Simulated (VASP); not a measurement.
Output of a VASP run:

OUTCAR:
```
 ion  position               nearest neighbor table
   1  0.000  0.000  0.000-   4 2.42   5 2.42   5 2.42   4 2.42   5 2.42   4 2.42   2 2.87   3 2.87
                             3 2.87   2 2.87   2 2.87   3 2.87
   2  0.333  0.667  0.648-   4 2.42   4 2.44   5 2.52   5 2.52   5 2.52   3 2.72   3 2.72   3 2.72
                             1 2.87   1 2.87   1 2.87
   3  0.667  0.333  0.352-   5 2.42   5 2.44   4 2.52   4 2.52   4 2.52   2 2.72   2 2.72   2 2.72
                             1 2.87   1 2.87   1 2.87
   4  0.333  0.667  0.146-   2 2.42   1 2.42   1 2.42   1 2.42   2 2.44   3 2.52   3 2.52   3 2.52
                             5 2.71   5 2.71   5 2.71
   5  0.667  0.333  0.854-   3 2.42   1 2.42   1 2.42   1 2.42   3 2.44   2 2.52   2 2.52   2 2.52
                             4 2.71   4 2.71   4 2.71
  LATTYP: Found a hexagonal cell.
 ALAT       =     4.0042232364
 C/A-ratio  =     1.2127506575
 Subroutine PRICEL returns:
 Original cell was already a primitive cell.
 Subroutine GETGRP returns: Found 12 space group operations
The static configuration has the point symmetry D_3d.
The dynamic configuration has the point symmetry D_3d.
The overall configuration has the point symmetry D_3d.
 Subroutine INISYM returns: Found 12 space group operations
 Subroutine IBZKPT returns following result:
 Found     50 irreducible k-points:

 Following reciprocal coordinates:
            Coordinates               Weight
  0.000000  0.000000  0.000000      1.000000
  0.125000  0.000000  0.000000      6.000000
  0.250000  0.000000  0.000000      6.000000
  0.375000  0.000000  0.000000      6.000000
  0.500000  0.000000  0.000000      3.000000
  0.125000  0.125000  0.000000      6.000000
  0.250000  0.125000  0.000000     12.000000
  0.375000  0.125000  0.000000     12.000000
  0.250000  0.250000  0.000000      6.000000
  0.375000  0.250000  0.000000      6.000000
  0.000000  0.000000  0.166667      2.000000
  0.125000  0.000000  0.166667      6.000000
  0.000000  0.125000  0.166667      6.000000
  0.250000  0.000000  0.166667      6.000000
  0.000000  0.250000  0.166667      6.000000
  0.375000  0.000000  0.166667      6.000000
  0.000000  0.375000  0.166667      6.000000
  0.500000  0.000000  0.166667      6.000000
  0.125000  0.125000  0.166667     12.000000
  0.250000  0.125000  0.166667     12.000000
 -0.125000  0.375000  0.166667     12.000000
  0.375000  0.125000  0.166667     12.000000
 -0.125000  0.500000  0.166667     12.000000
  0.250000  0.250000  0.166667     12.000000
  0.375000  0.250000  0.166667     12.000000
  0.000000  0.000000  0.333333      2.000000
  0.125000  0.000000  0.333333      6.000000
  0.000000  0.125000  0.333333      6.000000
  0.250000  0.000000  0.333333      6.000000
  0.000000  0.250000  0.333333      6.000000
  0.375000  0.000000  0.333333      6.000000
  0.000000  0.375000  0.333333      6.000000
  0.500000  0.000000  0.333333      6.000000
  0.125000  0.125000  0.333333     12.000000
  0.250000  0.125000  0.333333     12.000000
 -0.125000  0.375000  0.333333     12.000000
  0.375000  0.125000  0.333333     12.000000
 -0.125000  0.500000  0.333333     12.000000
  0.250000  0.250000  0.333333     12.000000
  0.375000  0.250000  0.333333     12.000000
   k-points           NKPTS =     50   k-points in BZ     NKDIM =     50   number of bands    NBANDS=     20
   number of dos      NEDOS =    301   number of ions     NIONS =      5
   total plane-waves  NPLWV =  25088
   dimension x,y,z NGX =    28 NGY =   28 NGZ =   32
   dimension x,y,z NGXF=    56 NGYF=   56 NGZF=   64
   ions per type =               3   2
   PREC   = accura    normal or accurate (medium, high low for compatibility)
   ISTART =      0    job   : 0-new  1-cont  2-samecut
   ICHARG =      2    charge: 1-file 2-atom 10-const
   ISPIN  =      2    spin polarized calculation?
   LNONCOLLINEAR =      F non collinear calculations
   LSORBIT =      F    spin-orbit coupling
   INIWAV =      1    electr: 0-lowe 1-rand  2-diag
   ENCUT  =  400.0 eV  29.40 Ry    5.42 a.u.   6.53  6.53  7.92*2*pi/ulx,y,z
...
```

File OSZICAR:
```
       N       E                     dE             d eps       ncg     rms          rms(c)
DAV:   1     0.105933580880E+03    0.10593E+03   -0.10570E+04  4008   0.125E+03
DAV:   2    -0.458013747538E+02   -0.15173E+03   -0.14533E+03  4020   0.276E+02
DAV:   3    -0.519332970996E+02   -0.61319E+01   -0.59931E+01  4788   0.722E+01
DAV:   4    -0.520649635469E+02   -0.13167E+00   -0.13143E+00  4748   0.954E+00
DAV:   5    -0.520695367857E+02   -0.45732E-02   -0.45729E-02  4792   0.186E+00    0.213E+01
DAV:   6    -0.565097986741E+02   -0.44403E+01   -0.89070E+01  4444   0.176E+02    0.276E+01
DAV:   7    -0.474218623730E+02    0.90879E+01   -0.26183E+01  4532   0.101E+02    0.422E+00
DAV:   8    -0.473837547076E+02    0.38108E-01   -0.35352E+00  5820   0.247E+01    0.340E+00
DAV:   9    -0.473384322254E+02    0.45322E-01   -0.35177E-01  4916   0.954E+00    0.182E+00
DAV:  10    -0.473431482375E+02   -0.47160E-02   -0.21344E-02  4864   0.174E+00    0.132E+00
DAV:  11    -0.473429730633E+02    0.17517E-03   -0.13022E-02  4760   0.131E+00    0.343E-01
DAV:  12    -0.473432841256E+02   -0.31106E-03   -0.14624E-03  4716   0.482E-01    0.212E-01
DAV:  13    -0.473433556436E+02   -0.71518E-04   -0.11343E-04  4536   0.939E-02    0.121E-01
DAV:  14    -0.473433588313E+02   -0.31877E-05   -0.62318E-05  5064   0.106E-01    0.272E-02
DAV:  15    -0.473433592329E+02   -0.40163E-06   -0.18235E-05  5620   0.528E-02    0.136E-02
DAV:  16    -0.473433593026E+02   -0.69698E-07   -0.38965E-06  4040   0.298E-02
   1 F= -.47343359E+02 E0= -.47343458E+02  d E =-.473434E+02  mag=    -0.0001
       N       E                     dE             d eps       ncg     rms          rms(c)
DAV:   1    -0.473518635503E+02   -0.85043E-02   -0.15307E-01  4628   0.418E+00    0.701E-01
DAV:   2    -0.473559399912E+02   -0.40764E-02   -0.94003E-02  4612   0.574E+00    0.887E-01
DAV:   3    -0.473452136248E+02    0.10726E-01   -0.43875E-02  4636   0.400E+00    0.211E-01
DAV:   4    -0.473446894098E+02    0.52422E-03   -0.18015E-03  4804   0.455E-01    0.823E-02
DAV:   5    -0.473446113663E+02    0.78043E-04   -0.42569E-04  5292   0.317E-01    0.272E-02
DAV:   6    -0.473446163271E+02   -0.49608E-05   -0.85329E-05  4756   0.131E-01    0.105E-02
DAV:   7    -0.473446257458E+02   -0.94187E-05   -0.87546E-06  4360   0.291E-02    0.925E-03
DAV:   8    -0.473446209697E+02    0.47761E-05   -0.37551E-06  3940   0.270E-02    0.225E-03
DAV:   9    -0.473446234475E+02   -0.24778E-05   -0.57489E-07  2144   0.122E-02    0.916E-04
DAV:  10    -0.473446228608E+02    0.58673E-06   -0.15508E-07  2084   0.632E-03
   2 F= -.47344623E+02 E0= -.47344749E+02  d E =-.126356E-02  mag=    -0.0000
```

OUTCAR:
```
------------------------ aborting loop because EDIFF is reached ----------------------------------------
  FORCE on cell =-STRESS in cart. coord.  units (eV):
  Direction    XX          YY          ZZ          XY          YZ          ZX
  --------------------------------------------------------------------------------------
  Total        0.0826403      0.0826403      0.0921407      0.0000000      0.0000000      0.0000000
  in kB        1.9688171      1.9688176      2.1951548      0.0000000      0.0000000      0.0000000
  external PRESSURE =       2.0442631 kB  Pullay stress =       0.0000000 kB
  volume of cell :       67.25
      direct lattice vectors                 reciprocal lattice vectors
     1.996364447 -3.457805109 -0.000000000     0.250455272 -0.144600399  0.000000000
     1.996364447  3.457805109  0.000000000     0.250455272  0.144600399 -0.000000000
     0.000000000  0.000000000  4.871097040     0.000000000 -0.000000000  0.205292564
 POSITION                                       TOTAL-FORCE (eV/Angst)
 -----------------------------------------------------------------------------------
      1.99636      3.45781      0.00000        -0.000000     -0.000000      0.000000
      1.99636      1.15260      3.15707        -0.000000     -0.000000      0.003485
      1.99636     -1.15260      1.71402        -0.000000     -0.000000     -0.003485
      1.99636      1.15260      0.71340         0.000000     -0.000000      0.013534
      1.99636     -1.15260      4.15769         0.000000      0.000000     -0.013534
 -----------------------------------------------------------------------------------
    total drift:                                0.000000     -0.000000      0.000000
  FREE ENERGIE OF THE ION-ELECTRON SYSTEM (eV)
  ---------------------------------------------------
  free  energy   TOTEN  =       -47.3446228608 eV

  energy  without entropy=      -47.3449999557  energy(sigma->0) =      -47.34474856

 total charge

# of ion       s       p       d       tot
------------------------------------------
    1        0.412   0.424   0.000   0.836
    2        0.397   0.418   0.000   0.816
    3        0.397   0.418   0.000   0.816
    4        0.534   0.636   8.445   9.614
    5        0.534   0.636   8.445   9.614
--------------------------------------------------
tot          2.274   2.532  16.890  21.696

 magnetization (x)

# of ion       s       p       d       tot
------------------------------------------
    1        0.000  -0.000   0.000   0.000
    2       -0.000  -0.000   0.000  -0.000
    3       -0.000  -0.000   0.000  -0.000
    4        0.000   0.000   0.000   0.000
    5        0.000   0.000   0.000   0.000
--------------------------------------------------
tot          0.000   0.000   0.000   0.000

 reached required accuracy - stopping structural energy minimisation
```
(Selected blocks of OUTCAR.)

### POSCAR
```
Al3Ni2
1
    2.0021114190    -3.4677591602    -0.0000000000
    2.0021114190     3.4677591602     0.0000000000
   -0.0000000000     0.0000000000     4.8561243627
Al Ni
3 2
Direct
  0.0000000000   1.0000000000   0.0000000000
  0.3333330000   0.6666670000   0.6482879316
  0.6666670000   0.3333330000   0.3517120684
  0.3333330000   0.6666670000   0.1463335463
  0.6666670000   0.3333330000   0.8536664537
```

Write an INCAR and KPOINTS that could have produced this output.

One answer among several that fit: the input of the run itself, r2SCAN meta-GGA, plane waves, VASP's PBE PAW potentials (set 64).

**INCAR**
```
# general
SYSTEM =Al3Ni2
PREC   =Accurate
ENCUT  =400
LREAL  =.FALSE.
LASPH  =.TRUE.

# electronic loop
EDIFF  =1E-6
NELM   =100
ALGO   =Normal
LMAXMIX=4
LMIXTAU=.TRUE.

# smearing
ISMEAR =1
SIGMA  =0.1

# functional
METAGGA=R2SCAN

# spin
ISPIN  =2
MAGMOM =...

# ions
IBRION =2
NSW    =60
ISIF   =3
EDIFFG =-0.02

# output
LWAVE  =.FALSE.
LCHARG =.FALSE.
LORBIT =10
```

**KPOINTS**
```
Automatic mesh
0
Gamma
8 8 6
0 0 0
```

POTCAR, in this order: Al Ni (PBE.64 set). Program: vasp_std.

The compound is Al3Ni2 in the sg164 structure. This run relaxes it. It started spin-polarised and ended non-magnetic, with zero moment on every site. Symmetry was kept, so distortions that lower it aren't found. The start is the result of an earlier pass.
